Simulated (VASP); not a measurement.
Data:

```xyz
2
Lattice="0.0000 2.2315 2.2771 2.2315 0.0000 2.2771 2.2315 2.2315 0.0000" Properties=species:S:1:pos:R:3 pbc="T T T"
Zr     0.0000     0.0000     0.0000
N      2.2315     2.2315     2.2771
```

Method: PBEsol GGA, VASP's PBE PAW potentials (set 64) (plane waves; VASP). Settings: 600 eV cut-off, 12×12×12 Γ-centred mesh, first-order Methfessel-Paxton smearing of 0.10 eV, potentials Zr_sv N.

Q: Estimate the energy per atom (σ→0), pressure, band gap (on the k-mesh) with the smallest direct gap where there is one.

A: 
The band gap (on the k-mesh) comes out as none (metal, semimetal or under 0.01 eV). The energy per atom (σ→0) is -1038.0 kJ/mol of atoms. The pressure is 11.98 GPa.

The absolute energy has meaning only against runs of the same code, potentials and settings.

The compound is ZrN in the rock salt structure. This cell was strained or had an atom moved on purpose. The electron count is odd and the run is not spin-polarised, which forces a metal.
